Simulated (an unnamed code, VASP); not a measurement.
# Si13C14 (C_Si): VASP beside the unnamed code, part 3 of 3

Wanted: the spread between two codes on one cell, functional and k mesh. Of the first pair: The cell is taken from a series of runs on this material, whose earlier steps may have relaxed, scaled, displaced or heated it; both programs get it as it stands.

VASP 6.6.1 and the unnamed code.

So far. Step 3 (VASP: single point, r2SCAN, pair 1): The run ends at a pressure of 2.40 GPa, with forces up to 0.031 eV/Å. Step 6 (VASP: single point, r2SCAN, start cell, pair 2): The run ends at a pressure of 4.24 GPa, with forces up to 2.6 eV/Å.

## Step 9: VASP: single point, r2SCAN, relaxed atoms in a fixed cell, pair 3

Level of this step: r2SCAN; plane waves and PAW (Si, C) (VASP).

The same cell, functional and mesh now go to VASP, with its own data sets.

Input file INCAR:

```
SYSTEM = Si13C14
PREC = Accurate
ENCUT = 580
EDIFF = 1E-06
NELM = 120
ISMEAR = 0
SIGMA = 0.01
LREAL = Auto
ALGO = Normal
METAGGA = R2SCAN
LASPH = .TRUE.
NELECT = 218
NBANDS = 152
LORBIT = 11
LWAVE = .FALSE.
LCHARG = .FALSE.
ISIF = 2
ISYM = 0
GGA_COMPAT = .FALSE.
LMIXTAU = .TRUE.
KPAR = 4
```

Input file POSCAR:

```
Si13C14
1.0
    0.0000000000      6.5348422400      6.5348422400
    6.5348422400      0.0000000000      6.5348422400
    6.5348422400      6.5348422400      0.0000000000
Si C
26 28
Direct
    0.9998220395      0.9990155630      0.9997840852
    0.9994336862      0.9998729243      0.3329496082
    0.0047967438      0.9962576950      0.6657044249
    0.9994340774      0.3321894224      0.0006326028
    0.9994791945      0.3322168671      0.3329951166
    0.9996995180      0.3324351305      0.6665471375
    0.0047841088      0.6649436340      0.9970311535
    0.9996888970      0.6657903722      0.3332048192
    0.0048118691      0.6644919214      0.6652528456
    0.3336373218      0.9988749044      0.9996449761
    0.3321885029      0.9962576950      0.3383126658
    0.3317128833      0.9968381221      0.6652288054
    0.3321718592      0.3375644420      0.9970367168
    0.3330312154      0.3324351305      0.3332154400
    0.3317297625      0.3375985475      0.6652456846
    0.3317100069      0.6644467307      0.9976298260
    0.3317369236      0.6644919214      0.3383277912
    0.6661241700      0.9988776990      0.9996400921
    0.6662681630      0.9990155630      0.3333379616
    0.6661290540      0.9988749044      0.6671532439
    0.6662709963      0.3325742202      0.9997869183
    0.6671166807      0.3321894224      0.3329499995
    0.6635207947      0.3375644420      0.6656877812
    0.6661243652      0.6663870757      0.9996402873
    0.6635152314      0.6649436340      0.3383000309
    0.6641139038      0.6644467307      0.6652259290
    0.0833217288      0.0823485409      0.0831096584
    0.0830157998      0.0827338605      0.4165317219
    0.0828049333      0.0831561049      0.7500522906
    0.0830207813      0.4157709048      0.0835003264
    0.0829606895      0.4157138281      0.4164766115
    0.0828366750      0.4156039480      0.7500776568
    0.0827996039      0.7492791185      0.0839310422
    0.0828464825      0.7493065871      0.4163624046
    0.1076339527      0.7411114221      0.7419060732
    0.4160769843      0.0827123011      0.0834877876
    0.4165363685      0.0831561049      0.4163208553
    0.4162514970      0.0827536008      0.7497674191
    0.4165400302      0.4155473966      0.0839325444
    0.4165617347      0.4156039480      0.4163525971
    0.4083523331      0.4404921005      0.7418682552
    0.4162562345      0.7490103129      0.0835023981
    0.4083901512      0.7411114221      0.4411498747
    0.3329630565      0.6658166668      0.6664789786
    0.4082446072      0.7409363376      0.7417605292
    0.7496410664      0.0823918156      0.0831569885
    0.7495937363      0.0823485409      0.4168376509
    0.7499718655      0.0827123011      0.7495929064
    0.7495937777      0.4160802793      0.0831096998
    0.7499844043      0.4157709048      0.4165367033
    0.7504166223      0.4155473966      0.7500559522
    0.7499643532      0.7488279018      0.0834802753
    0.7504151201      0.7492791185      0.4163155260
    0.7499864760      0.7490103129      0.7497721566
```

Input file KPOINTS:

```
Points of the shifted mesh
8
Reciprocal
 0.2500000000  0.2500000000  0.2500000000 1
 0.2500000000  0.2500000000  0.7500000000 1
 0.2500000000  0.7500000000  0.2500000000 1
 0.2500000000  0.7500000000  0.7500000000 1
 0.7500000000  0.2500000000  0.2500000000 1
 0.7500000000  0.2500000000  0.7500000000 1
 0.7500000000  0.7500000000  0.2500000000 1
 0.7500000000  0.7500000000  0.7500000000 1
```

PAW data sets: Si and C (PBE family, release 64).

Command:

```
> mpirun -np 8 vasp_std
```

Log:

```text
[... set-up lines as in an earlier step ...]
 entering main loop
       N       E                     dE             d eps       ncg     rms          rms(c)
DAV:   1     0.603071782307E+03    0.60307E+03   -0.10984E+05  2432   0.146E+03
DAV:   2    -0.501600414838E+03   -0.11047E+04   -0.10452E+04  2992   0.248E+02
DAV:   3    -0.577480505472E+03   -0.75880E+02   -0.75040E+02  2992   0.602E+01
DAV:   4    -0.579102308275E+03   -0.16218E+01   -0.16152E+01  3024   0.951E+00
DAV:   5    -0.579141213927E+03   -0.38906E-01   -0.38859E-01  2976   0.143E+00BRMIX: very serious problems
 the old and the new charge density differ
 old charge density:   216.00000 new  218.00000
BRMIX: very serious problems
 the old and the new charge density differ
 old charge density:   216.00000 new  218.00000
BRMIX: very serious problems
 the old and the new charge density differ
 old charge density:   216.00000 new  218.00000
BRMIX: very serious problems
 the old and the new charge density differ
 old charge density:   216.00000 new  218.00000
    0.463E+01
DAV:   6    -0.518492731038E+03    0.60648E+02   -0.13909E+02  2776   0.226E+01    0.263E+01
DAV:   7    -0.491672609549E+03    0.26820E+02   -0.11093E+01  2832   0.822E+00    0.107E+01
DAV:   8    -0.494833843623E+03   -0.31612E+01   -0.12418E+01  2856   0.857E+00    0.587E+00
DAV:   9    -0.497247157610E+03   -0.24133E+01   -0.29977E+00  2736   0.495E+00    0.198E+00
[...]
DAV:  26    -0.498590655795E+03    0.15095E-04   -0.56420E-05  2992   0.191E-02    0.378E-02
DAV:  27    -0.498590654347E+03    0.14488E-05   -0.77268E-06  2992   0.705E-03    0.110E-02
DAV:  28    -0.498590654321E+03    0.25218E-07   -0.25098E-07  1496   0.147E-03
   1 F= -.49859065E+03 E0= -.49859065E+03  d E =-.204310E-11
```

From OUTCAR (step 9):

```text
  Total        8.3474506      8.3489328      8.3461815     -1.8508765     -1.8451845     -1.8525272
  in kB       23.9623342     23.9665891     23.9586912     -5.3131578     -5.2968181     -5.3178963
  external PRESSURE =      23.9625382 kB  Pullay stress =       0.0000000 kB

 POSITION                                       TOTAL-FORCE (eV/Angst)
 -----------------------------------------------------------------------------------
     13.06184     13.06711     13.06209        -0.005838      0.002220     -0.001318
      8.70978      8.70691     13.06515        -0.003422     -0.001428     -0.001373
     10.86066      4.38162      6.54173        -0.000168      0.000279      0.005091
      2.17494      6.53528      8.70195        -0.001265     -0.000855      0.000582
      4.34706      8.70751      8.70242         0.002611     -0.000757      0.002436
      6.52819     10.88866      8.70529         0.002379      0.001827     -0.004958
     10.86074      6.54670      4.37657        -0.001633      0.007123      0.002001
      6.52828      8.71025     10.88364         0.001374     -0.003245      0.000469
      8.68967      4.37877      4.37379        -0.003868     -0.002633     -0.003252
     13.06001      8.71279      8.70776        -0.000733     -0.003309     -0.002407
      8.72121      4.38162      8.68119         0.002736      0.001501      0.000304
     10.86135      6.51486      8.68187        -0.002336     -0.002654      0.001046
      8.72141      8.68617      4.37662         0.001301     -0.001026      0.005627
      4.34992      4.35382      4.34872        -0.000849      0.001275      0.001038
[...]
-----------------------------------------------------------------------------------
    total drift:                               -0.012029     -0.000896     -0.008164

  FREE ENERGIE OF THE ION-ELECTRON SYSTEM (eV)
  ---------------------------------------------------
  free  energy   TOTEN  =      -498.5906543213 eV

  energy  without entropy=     -498.5906543213  energy(sigma->0) =     -498.59065432

[... 1 further part left out ...]
```

The run ends at a pressure of 2.40 GPa, with forces up to 0.031 eV/Å.

## Step 10: Comparison

Compared:

| quantity | unnamed code | VASP | difference |
| --- | --- | --- | --- |
| gap on the k mesh (eV) | 0.096 | 0.095 | +0.001 |

The largest component of a force difference here is 19 meV/Å. A gap on the mesh is an upper bound, since the band edges may lie between its points. The cell carries a charge of -2 e against a uniform background, so its pressure also hangs on how the neutralising background is counted, and in a defect's cell a gap may be the spacing between its levels.

## Step 11: Results

| Property | Result |
| --- | --- |
| difference in gap on the k mesh (single point, r2SCAN, pair 1) | 7.5e-4 eV |
| r.m.s. force difference (single point, r2SCAN, start cell, pair 2) | 0.53 % of the r.m.s. force |
| difference in gap on the k mesh (single point, r2SCAN, relaxed atoms in a fixed cell, pair 3) | 7.5e-4 eV |

The r.m.s. force difference is 0.53 % of the r.m.s. force (single point, r2SCAN, start cell, pair 2), within the 3 % picked in this series as the mark of a large difference. How closely two codes agree says nothing of how well the functional describes the real material.

[Lines on the potential files, build, host, timing and source positions are cut from VASP's logs without a mark.]

[Logs are printed without paths, hosts, clocks, repeated set-up lines and the standing remarks that a program may print on its own settings, such as how far it seeks lower states.]

[Hosts, paths, dates, database ids (printed as entryN), source tags and the programs' standing remarks are cut or masked in the printed files.]

[VASP runs that did not converge can be left out without a line of their own.]
